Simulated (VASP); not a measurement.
# YSe (Pm-3m) in VASP: notebook

Runs on YSe. Level: PBEsol. Tasks: single point.

Program: VASP 6.6.1. These are calculated values, not measurements. Logs are shortened: lines on timing, memory, paths and dates and some standing lists are left out, and cuts for length are marked.

## Step 1: The cell of the first run

The structure is cubic, space group Pm-3m (No. 221). Conventional cell: a = 3.451 Å, b = 3.451 Å, c = 3.451 Å, α = 90.00°, β = 90.00°, γ = 90.00°. Within 3.9 Å of Y (site symmetry m-3m) lie 8 Se at 2.99 Å and 6 Y at 3.45 Å. Se (site symmetry m-3m) has 8 Y at 2.99 Å and 6 Se at 3.45 Å within 3.9 Å.

## Step 2: Single point, PBEsol (20.55 Å³/atom)

INCAR

```
SYSTEM = YSe
ALGO = Normal ; EDIFF = 1E-6
ENCUT = 520 ; GGA = PS
ISIF = 2 ; ISMEAR = 0
LASPH = .TRUE. ; LCHARG = .FALSE.
LREAL = .FALSE. ; LWAVE = .FALSE.
NBANDS = 16 ; NELM = 100
PREC = Accurate ; SIGMA = 0.05
```

KPOINTS

```
k-points
0
G
  10 10 10
  0 0 0
```

POSCAR

```
YSe
1.0
    3.4508579523      0.0000000000      0.0000000000
    0.0000000000      3.4508579523      0.0000000000
    0.0000000000      0.0000000000      3.4508579523
Y Se
1 1
Direct
    0.0000000000      0.0000000000      0.0000000000
    0.5000000000      0.5000000000      0.5000000000
```

Potentials or basis: VASP PAW PBE potentials, release 64 (Y_sv, Se).

Started as:

```
$ cat potpaw_PBE.64/Y_sv/POTCAR potpaw_PBE.64/Se/POTCAR > POTCAR
$ mpirun -np 1 vasp_std > vasp.out
```

OUTCAR:

```text
SYSTEM = YSe
   EDIFF = 1E-6
   ENCUT = 520
   GGA = PS
   ISIF = 2
   ISMEAR = 0
   LASPH = .TRUE.
   LREAL = .FALSE.
   NELM = 100
   PREC = Accurate

 ion  position               nearest neighbor table
   1  0.000  0.000  0.000-   2 2.99   2 2.99   2 2.99   2 2.99   2 2.99   2 2.99   2 2.99   2 2.99

   2  0.500  0.500  0.500-   1 2.99   1 2.99   1 2.99   1 2.99   1 2.99   1 2.99   1 2.99   1 2.99

  LATTYP: Found a simple cubic cell.
 ALAT       =     3.4508579523

  Lattice vectors:

 A1 = (   3.4508579523,   0.0000000000,   0.0000000000)
 A2 = (   0.0000000000,   3.4508579523,   0.0000000000)
 A3 = (   0.0000000000,   0.0000000000,   3.4508579523)

Analysis of symmetry for initial positions (statically):
=====================================================================
 Subroutine PRICEL returns:
 Original cell was already a primitive cell.

 Routine SETGRP: Setting up the symmetry group for a
 simple cubic supercell.

 Subroutine GETGRP returns: Found 48 space group operations
 (whereof 48 operations were pure point group operations)
 out of a pool of 48 trial point group operations.

The static configuration has the point symmetry O_h .

Analysis of symmetry for dynamics (positions and initial velocities):
=====================================================================
 Subroutine PRICEL returns:
 Original cell was already a primitive cell.

 Routine SETGRP: Setting up the symmetry group for a
 simple cubic supercell.

 Subroutine GETGRP returns: Found 48 space group operations
 (whereof 48 operations were pure point group operations)
 out of a pool of 48 trial point group operations.

The dynamic configuration has the point symmetry O_h .

 Subroutine INISYM returns: Found 48 space group operations
 (whereof 48 operations are pure point group operations),
 and found     1 'primitive' translations

----------------------------------------------------------------------------------------

                                     Primitive cell

  volume of cell :      41.0943

  direct lattice vectors                    reciprocal lattice vectors
     3.450857952  0.000000000  0.000000000     0.289783009  0.000000000  0.000000000
     0.000000000  3.450857952  0.000000000     0.000000000  0.289783009  0.000000000
     0.000000000  0.000000000  3.450857952     0.000000000  0.000000000  0.289783009

  length of vectors
     3.450857952  3.450857952  3.450857952     0.289783009  0.289783009  0.289783009

  position of ions in fractional coordinates (direct lattice)
     0.000000000  0.000000000  0.000000000
     0.500000000  0.500000000  0.500000000

  ion indices of the primitive-cell ions
   primitive index   ion index
                 1           1
                 2           2

----------------------------------------------------------------------------------------

 KPOINTS: k-points

Automatic generation of k-mesh.
 Grid dimensions read from file:
 generate k-points for:   10   10   10

 Generating k-lattice:

  Cartesian coordinates                     Fractional coordinates (reciprocal lattice)
     0.028978301  0.000000000  0.000000000     0.100000000  0.000000000  0.000000000
     0.000000000  0.028978301  0.000000000     0.000000000  0.100000000  0.000000000
     0.000000000  0.000000000  0.028978301     0.000000000  0.000000000  0.100000000

  Length of vectors
     0.028978301  0.028978301  0.028978301

  Shift w.r.t. Gamma in fractional coordinates (k-lattice)
     0.000000000  0.000000000  0.000000000

 Subroutine IBZKPT returns following result:
 ===========================================

 Found     56 irreducible k-points:

 Following reciprocal coordinates:
            Coordinates               Weight
  0.000000  0.000000  0.000000      1.000000
  0.100000  0.000000  0.000000      6.000000
  0.200000  0.000000  0.000000      6.000000
  0.300000  0.000000  0.000000      6.000000
  0.400000  0.000000  0.000000      6.000000
  0.500000  0.000000  0.000000      3.000000
[... 16 lines left out ...]
  0.200000  0.100000  0.100000     24.000000
  0.300000  0.100000  0.100000     24.000000
 [... further k-points ...]
   k-points           NKPTS =     56   k-points in BZ     NKDIM =     56   number of bands    NBANDS=     16
   number of dos      NEDOS =    301   number of ions     NIONS =      2
   total plane-waves  NPLWV =  21952
   dimension x,y,z NGX =    28 NGY =   28 NGZ =   28
   dimension x,y,z NGXF=    56 NGYF=   56 NGZF=   56
   ions per type =               1   1
   NGX,Y,Z   is equivalent  to a cutoff of  13.49, 13.49, 13.49 a.u.
   NGXF,Y,Z  is equivalent  to a cutoff of  26.98, 26.98, 26.98 a.u.
 SYSTEM =  YSe
   PREC   = accura    normal or accurate (medium, high low for compatibility)
   ISTART =      0    job   : 0-new  1-cont  2-samecut
   ICHARG =      2    charge: 1-file 2-atom 10-const
   ISPIN  =      1    spin polarized calculation?
   LNONCOLLINEAR =      F non collinear calculations
   LSORBIT =      F    spin-orbit coupling
   LASPH  =      T    aspherical Exc in radial PAW
   ENCUT  =  520.0 eV  38.22 Ry    6.18 a.u.   6.42  6.42  6.42*2*pi/ulx,y,z
   NELM   =    100;   NELMIN=  2; NELMDL= -5     # of ELM steps
   EDIFF  = 0.1E-05   stopping-criterion for ELM
   LREAL  =      F    real-space projection
   EDIFFG = 0.1E-04   stopping-criterion for IOM
   NSW    =      0    number of steps for IOM
   IBRION =     -1    ionic relax: 0-MD 1-quasi-New 2-CG
   NFREE  =      0    steps in history (QN), initial steepest desc. (CG)
   ISIF   =      2    stress and relaxation
   ISYM   =      2    0-nonsym 1-usesym 2-fastsym
   POTIM  = 0.5000    time-step for ionic-motion
   TEBEG  =    0.0;   TEEND  =   0.0 temperature during run
   PSTRESS=    0.0 pullay stress
   NELECT =      17.0000    total number of electrons
   NUPDOWN=      -1.0000    fix difference up-down
   EMIN   =  10.00;   EMAX   =-10.00  energy-range for DOS
   EFERMI =   0.00;   METHOD = LEGACY
   ISMEAR =     0;   SIGMA  =   0.05  broadening in eV -4-tet -1-fermi 0-gaus
   EFERMI_NEDOS =   21; number of points for ismear=-14 and -15
   IALGO  =     38    algorithm
   IMIX   =      4    mixing-type and parameters
     AMIX     =   0.40;   BMIX     =  1.00
     AMIX_MAG =   1.60;   BMIX_MAG =  1.00
  volume/ion in A,a.u.               =      20.55       138.66
  Fermi-wavevector in a.u.,A,eV,Ry     =   1.219825  2.305134 20.245089  1.487972
  Thomas-Fermi vector in A             =   2.355063
   LORBIT       =      0    0 simple, 1 ext, 2 COOP (PROOUT), +10 PAW based schemes
   GGA     = PS    functional components
   LHFCALC =     F    Hartree Fock is set to
   AEXX    =    0.0000 exact exchange contribution
   IVDW    =     0    specifies the selected vdW correction
   LEPSILON=     F    determine dielectric tensor
   LRPA    =     F    only Hartree local field effects (RPA)
 non-spin polarized calculation
 Gauss-broadening in eV      SIGMA  =   0.05
  energy-cutoff  :      520.00
  volume of cell :       41.09
 maximum number of plane-waves:      1141
 NGX is ok and might be reduce to    28
   NGX = 13   NGY = 13   NGZ = 13

 number of electron      17.0000000 magnetization

 Free energy of the ion-electron system (eV)
  ---------------------------------------------------
  ext. energy  EPLUGINS =         0.00000000
  ---------------------------------------------------
  free energy    TOTEN  =       -13.87871445 eV

  energy without entropy =      -13.87634566  energy(sigma->0) =      -13.87753005

 E-fermi :   6.4446     XC(G=0): -11.0674

 val. band max:        6.4371872428   @ k =   0.4000   0.3000   0.1000
 cond. band min:       6.4556364711   @ k =   0.3000   0.3000   0.0000
 fundamental gap:      0.0184492284
 Fermi energy:         6.4445991607

 k-point     1 :       0.0000    0.0000    0.0000
  band No.  band energies     occupation
      1     -36.3292      2.00000
      2     -16.2117      2.00000
      3     -16.2117      2.00000
      4     -16.2117      2.00000
      5      -8.5352      2.00000
      6       4.4759      2.00000
[... 8 lines left out ...]
     15      16.0360      0.00000
     16      16.0360      0.00000

 k-point     2 :       0.1000    0.0000    0.0000
  band No.  band energies     occupation
      1     -36.3253      2.00000
      2     -16.2719      2.00000
      3     -16.2063      2.00000
      4     -16.2063      2.00000
      5      -8.4280      2.00000
      6       3.3737      2.00000
[... 8 lines left out ...]
     15      15.2259      0.00000
     16      16.3142      0.00000

 k-point     3 :       0.2000    0.0000    0.0000
  band No.  band energies     occupation
      1     -36.3153      2.00000
      2     -16.4247      2.00000
      3     -16.1921      2.00000
      4     -16.1921      2.00000
      5      -8.1364      2.00000
      6       1.9418      2.00000
[... 8 lines left out ...]
     15      13.7925      0.00000
     16      17.1381      0.00000

 k-point     4 :       0.3000    0.0000    0.0000
  band No.  band energies     occupation
      1     -36.3028      2.00000
      2     -16.6051      2.00000
      3     -16.1744      2.00000
      4     -16.1744      2.00000
      5      -7.7451      2.00000
      6       0.6653      2.00000
[... 8 lines left out ...]
     15      12.4612      0.00000
     16      16.4502      0.00000

 k-point     5 :       0.4000    0.0000    0.0000
  band No.  band energies     occupation
      1     -36.2927      2.00000
      2     -16.7450      2.00000
      3     -16.1601      2.00000
      4     -16.1601      2.00000
      5      -7.3901      2.00000
      6      -0.2374      2.00000
[... 8 lines left out ...]
     15      11.7333      0.00000
     16      15.1443      0.00000

 k-point     6 :       0.5000    0.0000    0.0000
  band No.  band energies     occupation
      1     -36.2888      2.00000
      2     -16.7971      2.00000
      3     -16.1546      2.00000
      4     -16.1546      2.00000
      5      -7.2415      2.00000
      6      -0.5707      2.00000
[... 8 lines left out ...]
     15      11.9615      0.00000
     16      14.5577      0.00000

 k-point     7 :       0.1000    0.1000    0.0000
  band No.  band energies     occupation
      1     -36.3215      2.00000
      2     -16.2764      2.00000
      3     -16.2543      2.00000
      4     -16.2010      2.00000
      5      -8.3283      2.00000
      6       3.2793      2.00000
[... 8 lines left out ...]
     15      15.1657      0.00000
     16      16.0013      0.00000

 k-point     8 :       0.2000    0.1000    0.0000
  band No.  band energies     occupation
      1     -36.3115      2.00000
      2     -16.4174      2.00000
      3     -16.2466      2.00000
      4     -16.1870      2.00000
      5      -8.0580      2.00000
      6       1.9777      2.00000
[... 8 lines left out ...]
     15      14.0861      0.00000
     16      16.6782      0.00000

 k-point     9 :       0.3000    0.1000    0.0000
  band No.  band energies     occupation
      1     -36.2991      2.00000
      2     -16.5941      2.00000
      3     -16.2265      2.00000
      4     -16.1697      2.00000
      5      -7.6975      2.00000
      6       0.7560      2.00000
[... 8 lines left out ...]
     15      12.8866      0.00000
     16      15.6099      0.00000
[... 172 lines left out ...]
 k-point    19 :       0.4000    0.4000    0.0000
  band No.  band energies     occupation
      1     -36.2580      2.00000
      2     -16.6231      2.00000
      3     -16.6040      2.00000
      4     -16.1179      2.00000
      5      -7.2464      2.00000
      6       1.1799      2.00000
[... 8 lines left out ...]
     15      15.7698      0.00000
     16      16.7346      0.00000

 k-point    20 :       0.5000    0.4000    0.0000
  band No.  band energies     occupation
      1     -36.2543      2.00000
      2     -16.6590      2.00000
      3     -16.5993      2.00000
      4     -16.1134      2.00000
      5      -7.2325      2.00000
      6       1.2107      2.00000
[... 8 lines left out ...]
     15      15.1610      0.00000
     16      16.7857      0.00000

 k-point    21 :       0.5000    0.5000    0.0000
  band No.  band energies     occupation
      1     -36.2506      2.00000
      2     -16.6440      2.00000
      3     -16.6440      2.00000
      4     -16.1091      2.00000
      5      -7.2329      2.00000
      6       1.4960      2.00000
[... 8 lines left out ...]
     15      15.6094      0.00000
     16      15.6094      0.00000

 k-point    22 :       0.1000    0.1000    0.1000
  band No.  band energies     occupation
      1     -36.3177      2.00000
      2     -16.2799      2.00000
      3     -16.2486      2.00000
      4     -16.2486      2.00000
      5      -8.2355      2.00000
      6       3.2682      2.00000
[... 8 lines left out ...]
     15      15.4885      0.00000
     16      15.4885      0.00000

 k-point    23 :       0.2000    0.1000    0.1000
  band No.  band energies     occupation
      1     -36.3078      2.00000
      2     -16.4103      2.00000
      3     -16.2479      2.00000
      4     -16.2336      2.00000
      5      -7.9842      2.00000
      6       2.0375      2.00000
[... 8 lines left out ...]
     15      14.3837      0.00000
     16      16.3141      0.00000

 k-point    24 :       0.3000    0.1000    0.1000
  band No.  band energies     occupation
      1     -36.2954      2.00000
      2     -16.5834      2.00000
      3     -16.2274      2.00000
      4     -16.2149      2.00000
      5      -7.6508      2.00000
      6       0.8523      2.00000
[... 8 lines left out ...]
     15      13.2714      0.00000
     16      15.5885      0.00000

 [... further k-points ...]

------------------------ aborting loop because EDIFF is reached ----------------------------------------

  FORCE on cell =-STRESS in cart. coord.  units (eV):
  Direction    XX          YY          ZZ          XY          YZ          ZX
  --------------------------------------------------------------------------------------
  -------------------------------------------------------------------------------------
  Total        1.0140114      1.0140114      1.0140114     -0.0000000      0.0000000     -0.0000000
  in kB       39.5341280     39.5341280     39.5341280     -0.0000000      0.0000000     -0.0000000
  external PRESSURE =      39.5341280 kB  Pullay stress =       0.0000000 kB

 VOLUME and BASIS-vectors are now :
 -----------------------------------------------------------------------------
  energy-cutoff  :      520.00
  volume of cell :       41.09
      direct lattice vectors                 reciprocal lattice vectors
     3.450857952  0.000000000  0.000000000     0.289783009  0.000000000  0.000000000
     0.000000000  3.450857952  0.000000000     0.000000000  0.289783009  0.000000000
     0.000000000  0.000000000  3.450857952     0.000000000  0.000000000  0.289783009

 POSITION                                       TOTAL-FORCE (eV/Angst)
 -----------------------------------------------------------------------------------
      0.00000      0.00000      0.00000         0.000000      0.000000      0.000000
      1.72543      1.72543      1.72543         0.000000      0.000000      0.000000
 -----------------------------------------------------------------------------------
    total drift:                               -0.000000      0.000000      0.000000

  FREE ENERGIE OF THE ION-ELECTRON SYSTEM (eV)
  ---------------------------------------------------
  free  energy   TOTEN  =       -13.8787144454 eV

  energy  without entropy=      -13.8763456563  energy(sigma->0) =      -13.87753005
```

It took 56 s on 1 thread of Intel Xeon 8259CL, shared host; peak memory 0.2 GiB.

What came out:

```yaml
Free_energy: -13.8787 eV
Pressure: 4.0 GPa
Band_gap_on_the_k_mesh: zero (an odd number of electrons rules out a gap without spin polarisation)
```

Caveat: the cell stands under pressure; the PAW data sets were made with another functional, which shifts forces and pressure a little.

## Step 3: Single point, PBEsol (20.98 Å³/atom)

This run uses another cell than the first one, of 20.98 Å³/atom.

INCAR

```
  PREC = Accurate
  ENCUT = 520
  EDIFF = 1E-7
  ISMEAR = 0
  SIGMA = 0.05
  LREAL = False
  LASPH = True
  NELM = 100
  ALGO = Normal
  ISIF = 2
  LWAVE = False
  LCHARG = False
  GGA = PS
  NBANDS = 16
```

KPOINTS

```
Automatic mesh
0
Gamma
  10 10 10
```

POSCAR

```
YSe
1.0
    3.4746577248      0.0000000000      0.0000000000
    0.0000000000      3.4746577248      0.0000000000
    0.0000000000      0.0000000000      3.4746577248
Y Se
1 1
Direct
    0.0000000000      0.0000000000      0.0000000000
    0.5000000000      0.5000000000      0.5000000000
```

Potentials or basis: VASP PAW PBE potentials, release 64 (Y_sv, Se).

Started as:

```
$ cat potpaw_PBE.64/Y_sv/POTCAR potpaw_PBE.64/Se/POTCAR > POTCAR
$ mpirun -np 1 vasp_std > vasp.out
```

It took 59 s on 1 thread of Intel Xeon 8259CL, shared host; peak memory 0.2 GiB.

The run converged. Its results:

```
Free energy            : -13.8943 eV
Pressure               : 1.9 GPa
Band gap on the k mesh : zero (an odd number of electrons rules out a gap without spin polarisation)
```

Levels at points of the mesh, in eV from the Fermi level:
```
           k point  band 5  band 6  band 7  band 8  band 9  band 10  band 11  band 12  band 13  band 14
(0.00, 0.00, 0.00)  -14.89   -1.98   -1.98   -1.98   -1.42    -1.42     1.80     3.67     3.67     3.67
(0.50, 0.00, 0.00)  -13.66   -6.92   -2.74   -2.74   -0.28     4.17     4.44     4.70     4.71     5.37
(0.50, 0.50, 0.00)  -13.62   -4.91   -4.91   -1.23   -1.17     1.59     1.59     1.61     5.60     6.74
(0.50, 0.50, 0.50)  -12.77   -5.95   -5.95   -5.95    3.58     3.58     3.58     5.77     5.77     6.34
```

Caveat: the PAW data sets were made with another functional, which shifts forces and pressure a little.

(Continued in part 2 of 2.)

The gap in the log of VASP goes by the Fermi energy; the results here count the filled bands.